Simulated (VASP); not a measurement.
# LiLa3Mg3 in VASP: single point with PBEsol

Aim: the single point of LiLa3Mg3 with PBEsol.

Program: VASP 6.6.1. These are calculated values, not measurements. Logs are shortened: lines on timing, memory, paths and dates and some standing lists are left out, and cuts for length are marked.

## 1. The cell of the first run

The cell holds a slab with vacuum, 7 atoms: a = 3.906 Å, b = 5.523 Å, c = 24.523 Å, α = 90.00°, β = 90.00°, γ = 90.00°.

## 2. Single point, PBEsol

File INCAR:

```
SYSTEM = LiLa3Mg3
  PREC = Accurate
  ENCUT = 520
  EDIFF = 1E-6
  ISMEAR = 0
  SIGMA = 0.1
  LREAL = .FALSE.
  LASPH = .TRUE.
  NELM = 80
  ALGO = Normal
  ISIF = 2
  LWAVE = .FALSE.
  LCHARG = .FALSE.
  LDIPOL = .TRUE.
  IDIPOL = 3
  DIPOL = 0.5 0.5 0.490
  GGA = PS
  NBANDS = 30
```

File KPOINTS:

```
Automatic mesh
0
G
  7 5 1
  0 0 0
```

File POSCAR:

```
LiLa3Mg3
1.0
    3.9055988391      0.0000000000      0.0000000000
    0.0000000000      5.5233508475      0.0000000000
    0.0000000000      0.0000000000     24.5233508475
La Mg Li
3 3 1
Direct
    0.0000000000      0.5000000000      0.3466084244
    0.0000000000      0.0000000000      0.4570439879
    0.0000000000      0.5000000000      0.5638288370
    0.5000000000      0.0000000000      0.3466084244
    0.5000000000      0.5000000000      0.4552723352
    0.5000000000      0.0000000000      0.5678825376
    1.0000000000      0.5000000000      0.6958434437
```

Potentials or basis: VASP PAW PBE potentials, release 64 (La, Mg, Li_sv).

The run is started by

```sh
> cat potpaw_PBE.64/La/POTCAR potpaw_PBE.64/Mg/POTCAR potpaw_PBE.64/Li_sv/POTCAR > POTCAR
> mpirun -np 1 vasp_std > vasp.out
```

OUTCAR:

```text
SYSTEM = LiLa3Mg3
   PREC = Accurate
   ENCUT = 520
   EDIFF = 1E-6
   ISMEAR = 0
   LREAL = .FALSE.
   LASPH = .TRUE.
   NELM = 80
   ISIF = 2
   GGA = PS

 ion  position               nearest neighbor table
   1  0.000  0.500  0.347-   5 3.30   5 3.30   4 3.38   4 3.38   4 3.38   4 3.38
   2  0.000  0.000  0.457-   4 3.34   4 3.34   6 3.35   6 3.35   5 3.38   5 3.38   5 3.38   5 3.38

   3  0.000  0.500  0.564-   5 3.30   5 3.30   6 3.38   6 3.38   6 3.38   6 3.38
   4  0.500  0.000  0.347-   2 3.34   2 3.34   1 3.38   1 3.38   1 3.38   1 3.38
   5  0.500  0.500  0.455-   3 3.30   3 3.30   1 3.30   1 3.30   2 3.38   2 3.38   2 3.38   2 3.38

   6  0.500  0.000  0.568-   2 3.35   2 3.35   3 3.38   3 3.38   3 3.38   3 3.38
   7  0.000  0.500  0.696-

  LATTYP: Found a simple orthorhombic cell.
 ALAT       =     3.9055988391
 B/A-ratio  =     1.4142135624
 C/A-ratio  =     6.2790245127

  Lattice vectors:

 A1 = (   3.9055988391,   0.0000000000,   0.0000000000)
 A2 = (   0.0000000000,   5.5233508475,   0.0000000000)
 A3 = (   0.0000000000,   0.0000000000,  24.5233508475)

Analysis of symmetry for initial positions (statically):
=====================================================================
 Subroutine PRICEL returns:
 Original cell was already a primitive cell.

 Routine SETGRP: Setting up the symmetry group for a
 simple orthorhombic supercell.

 Subroutine GETGRP returns: Found  4 space group operations
 (whereof  4 operations were pure point group operations)
 out of a pool of  8 trial point group operations.

The static configuration has the point symmetry C_2v.

Analysis of symmetry for dynamics (positions and initial velocities):
=====================================================================
 Subroutine PRICEL returns:
 Original cell was already a primitive cell.

 Routine SETGRP: Setting up the symmetry group for a
 simple orthorhombic supercell.

 Subroutine GETGRP returns: Found  4 space group operations
 (whereof  4 operations were pure point group operations)
 out of a pool of  8 trial point group operations.

The dynamic configuration has the point symmetry C_2v.

 Subroutine INISYM returns: Found  4 space group operations
 (whereof  4 operations are pure point group operations),
 and found     1 'primitive' translations

----------------------------------------------------------------------------------------

                                     Primitive cell

  volume of cell :     529.0175

  direct lattice vectors                    reciprocal lattice vectors
     3.905598839  0.000000000  0.000000000     0.256042682  0.000000000  0.000000000
     0.000000000  5.523350847  0.000000000     0.000000000  0.181049516  0.000000000
     0.000000000  0.000000000 24.523350848     0.000000000  0.000000000  0.040777462

  length of vectors
     3.905598839  5.523350847 24.523350848     0.256042682  0.181049516  0.040777462

  position of ions in fractional coordinates (direct lattice)
     0.000000000  0.500000000  0.346608424
     0.000000000  0.000000000  0.457043988
     0.000000000  0.500000000  0.563828837
     0.500000000  0.000000000  0.346608424
     0.500000000  0.500000000  0.455272335
     0.500000000  0.000000000  0.567882538
     0.000000000  0.500000000  0.695843444

  ion indices of the primitive-cell ions
   primitive index   ion index
                 1           1
                 2           2
                 3           3
                 4           4
                 5           5
                 6           6
                 7           7

----------------------------------------------------------------------------------------

 KPOINTS: Automatic mesh

Automatic generation of k-mesh.
 Grid dimensions read from file:
 generate k-points for:    7    5    1

 Generating k-lattice:

  Cartesian coordinates                     Fractional coordinates (reciprocal lattice)
     0.036577526  0.000000000  0.000000000     0.142857143  0.000000000  0.000000000
     0.000000000  0.036209903  0.000000000     0.000000000  0.200000000  0.000000000
     0.000000000  0.000000000  0.040777462     0.000000000  0.000000000  1.000000000

  Length of vectors
     0.036577526  0.036209903  0.040777462

  Shift w.r.t. Gamma in fractional coordinates (k-lattice)
     0.000000000  0.000000000  0.000000000

 Subroutine IBZKPT returns following result:
 ===========================================

 Found     12 irreducible k-points:

 Following reciprocal coordinates:
            Coordinates               Weight
  0.000000  0.000000  0.000000      1.000000
  0.142857  0.000000  0.000000      2.000000
  0.285714  0.000000  0.000000      2.000000
  0.428571  0.000000  0.000000      2.000000
  0.000000  0.200000  0.000000      2.000000
  0.142857  0.200000  0.000000      4.000000
  0.285714  0.200000  0.000000      4.000000
  0.428571  0.200000  0.000000      4.000000
  0.000000  0.400000  0.000000      2.000000
  0.142857  0.400000  0.000000      4.000000
  0.285714  0.400000  0.000000      4.000000
  0.428571  0.400000  0.000000      4.000000
   k-points           NKPTS =     12   k-points in BZ     NKDIM =     12   number of bands    NBANDS=     30
   number of dos      NEDOS =    301   number of ions     NIONS =      7
   total plane-waves  NPLWV = 241920
   dimension x,y,z NGX =    30 NGY =   42 NGZ =  192
   dimension x,y,z NGXF=    60 NGYF=   84 NGZF=  384
   ions per type =               3   3   1
   NGX,Y,Z   is equivalent  to a cutoff of  12.77, 12.64, 13.02 a.u.
   NGXF,Y,Z  is equivalent  to a cutoff of  25.54, 25.28, 26.03 a.u.
 SYSTEM =  LiLa3Mg3
   PREC   = accura    normal or accurate (medium, high low for compatibility)
   ISTART =      0    job   : 0-new  1-cont  2-samecut
   ICHARG =      2    charge: 1-file 2-atom 10-const
   ISPIN  =      1    spin polarized calculation?
   LNONCOLLINEAR =      F non collinear calculations
   LSORBIT =      F    spin-orbit coupling
   LASPH  =      T    aspherical Exc in radial PAW
   ENCUT  =  520.0 eV  38.22 Ry    6.18 a.u.   7.26 10.27 45.60*2*pi/ulx,y,z
   NELM   =     80;   NELMIN=  2; NELMDL= -5     # of ELM steps
   EDIFF  = 0.1E-05   stopping-criterion for ELM
   LREAL  =      F    real-space projection
   EDIFFG = 0.1E-04   stopping-criterion for IOM
   NSW    =      0    number of steps for IOM
   IBRION =     -1    ionic relax: 0-MD 1-quasi-New 2-CG
   NFREE  =      0    steps in history (QN), initial steepest desc. (CG)
   ISIF   =      2    stress and relaxation
   ISYM   =      2    0-nonsym 1-usesym 2-fastsym
   POTIM  = 0.5000    time-step for ionic-motion
   TEBEG  =    0.0;   TEEND  =   0.0 temperature during run
   PSTRESS=    0.0 pullay stress
   NELECT =      42.0000    total number of electrons
   NUPDOWN=      -1.0000    fix difference up-down
   EMIN   =  10.00;   EMAX   =-10.00  energy-range for DOS
   EFERMI =   0.00;   METHOD = LEGACY
   ISMEAR =     0;   SIGMA  =   0.10  broadening in eV -4-tet -1-fermi 0-gaus
   EFERMI_NEDOS =   21; number of points for ismear=-14 and -15
   IALGO  =     38    algorithm
   IMIX   =      4    mixing-type and parameters
     AMIX     =   0.40;   BMIX     =  1.00
     AMIX_MAG =   1.60;   BMIX_MAG =  1.00
  volume/ion in A,a.u.               =      75.57       510.00
  Fermi-wavevector in a.u.,A,eV,Ry     =   0.703614  1.329638  6.735875  0.495073
  Thomas-Fermi vector in A             =   1.788633
   LORBIT       =      0    0 simple, 1 ext, 2 COOP (PROOUT), +10 PAW based schemes
   GGA     = PS    functional components
   LHFCALC =     F    Hartree Fock is set to
   AEXX    =    0.0000 exact exchange contribution
   IVDW    =     0    specifies the selected vdW correction
   LEPSILON=     F    determine dielectric tensor
   LRPA    =     F    only Hartree local field effects (RPA)
 non-spin polarized calculation
 Gauss-broadening in eV      SIGMA  =   0.10
  energy-cutoff  :      520.00
  volume of cell :      529.02
 maximum number of plane-waves:     14271
 NGX is ok and might be reduce to    30
   NGX = 15   NGY = 21   NGZ = 91

 dipolmoment           0.000000      0.000000      0.202637 electrons x Angstroem

 number of electron      41.9999996 magnetization

 dipolmoment           0.000000      0.000000     -0.074377 electrons x Angstroem

 Free energy of the ion-electron system (eV)
  ---------------------------------------------------
  ext. energy  EPLUGINS =         0.00000000
  ---------------------------------------------------
  free energy    TOTEN  =       -20.92764277 eV

  energy without entropy =      -20.91554218  energy(sigma->0) =      -20.92159248

 E-fermi :   0.1844     XC(G=0):  -4.3309

 val. band max:        0.1207989161   @ k =   0.1429   0.0000   0.0000
 cond. band min:       0.2103274459   @ k =   0.0000   0.4000   0.0000
 fundamental gap:      0.0895285298
 Fermi energy:         0.1844096594

 k-point     1 :       0.0000    0.0000    0.0000
  band No.  band energies     occupation
      1     -47.4897      2.00000
      2     -33.0100      2.00000
      3     -32.8105      2.00000
      4     -32.4828      2.00000
      5     -16.7979      2.00000
      6     -16.7306      2.00000
[... 22 lines left out ...]
     29       1.5927      0.00000
     30       1.6680      0.00000

 k-point     2 :       0.1429    0.0000    0.0000
  band No.  band energies     occupation
      1     -47.4896      2.00000
      2     -33.0026      2.00000
      3     -32.8030      2.00000
      4     -32.4751      2.00000
      5     -16.7857      2.00000
      6     -16.7177      2.00000
[... 22 lines left out ...]
     29       1.5385      0.00000
     30       1.5839      0.00000

 k-point     3 :       0.2857    0.0000    0.0000
  band No.  band energies     occupation
      1     -47.4895      2.00000
      2     -32.9860      2.00000
      3     -32.7863      2.00000
      4     -32.4576      2.00000
      5     -16.7582      2.00000
      6     -16.6884      2.00000
[... 286 lines left out ...]
     29       1.5441      0.00000
     30       1.5528      0.00000

 k-point    12 :       0.4286    0.4000    0.0000
  band No.  band energies     occupation
      1     -47.4894      2.00000
      2     -32.9715      2.00000
      3     -32.7706      2.00000
      4     -32.4462      2.00000
      5     -16.8392      2.00000
      6     -16.7581      2.00000
[... 22 lines left out ...]
     29       1.5381      0.00000
     30       1.6054      0.00000

------------------------ aborting loop because EDIFF is reached ----------------------------------------

 vacuum level on the upper side and lower side of the slab       (xc-potential included)        -0.534         0.116

  FORCE on cell =-STRESS in cart. coord.  units (eV):
  Direction    XX          YY          ZZ          XY          YZ          ZX
  --------------------------------------------------------------------------------------
  -------------------------------------------------------------------------------------
  Total       -2.4397759     -0.6443086      0.1532036      0.0000000      0.0000000      0.0000000
  in kB       -7.3890812     -1.9513467      0.4639910      0.0000000      0.0000000      0.0000000
  external PRESSURE =      -2.9588123 kB  Pullay stress =       0.0000000 kB

 VOLUME and BASIS-vectors are now :
 -----------------------------------------------------------------------------
  energy-cutoff  :      520.00
  volume of cell :      529.02
      direct lattice vectors                 reciprocal lattice vectors
     3.905598839  0.000000000  0.000000000     0.256042682  0.000000000  0.000000000
     0.000000000  5.523350847  0.000000000     0.000000000  0.181049516  0.000000000
     0.000000000  0.000000000 24.523350848     0.000000000  0.000000000  0.040777462

 POSITION                                       TOTAL-FORCE (eV/Angst)
 -----------------------------------------------------------------------------------
      0.00000      2.76168      8.50000         0.000000      0.000000     -0.085831
      0.00000      0.00000     11.20825         0.000000      0.000000      0.150590
      0.00000      2.76168     13.82697         0.000000      0.000000     -0.318790
      1.95280      0.00000      8.50000         0.000000      0.000000     -0.012196
      1.95280      2.76168     11.16480         0.000000      0.000000     -0.006467
      1.95280      0.00000     13.92638         0.000000      0.000000      0.270405
      0.00000      2.76168     17.06441         0.000000      0.000000      0.002291
 -----------------------------------------------------------------------------------
    total drift:                                0.000000      0.000000     -0.002404

  FREE ENERGIE OF THE ION-ELECTRON SYSTEM (eV)
  ---------------------------------------------------
  free  energy   TOTEN  =       -20.9276427749 eV

  energy  without entropy=      -20.9155421822  energy(sigma->0) =      -20.92159248

 vacuum level on the upper side and lower side of the slab         2.607         3.275
```

Run time: 6.6 min. Hardware: 1 thread of Intel Xeon 6975P-C (Granite Rapids), shared host; peak memory 0.64 GiB.

What came out:

| Property | Result |
| --- | --- |
| Free energy | -20.9276 eV |
| Largest force | 0.319 eV/Å |
| Band gap on the k mesh | zero (bands 21 and 22 overlap by 0.49 eV) |

Forces on the atoms (eV/Å):
```
La   0.000  0.000 -0.086
La   0.000  0.000  0.151
La   0.000  0.000 -0.319
Mg   0.000  0.000 -0.012
Mg   0.000  0.000 -0.006
Mg   0.000  0.000  0.270
Li   0.000  0.000  0.002
```

Caveat: the cutoff is under 1.25 times the usual one of these potentials, so pressure, stress and relaxed cells hold a basis-set (Pulay) error; the PAW data sets were made with another functional, which shifts forces and pressure a little; spin-orbit coupling is left out, which moves the levels of the heavy elements.
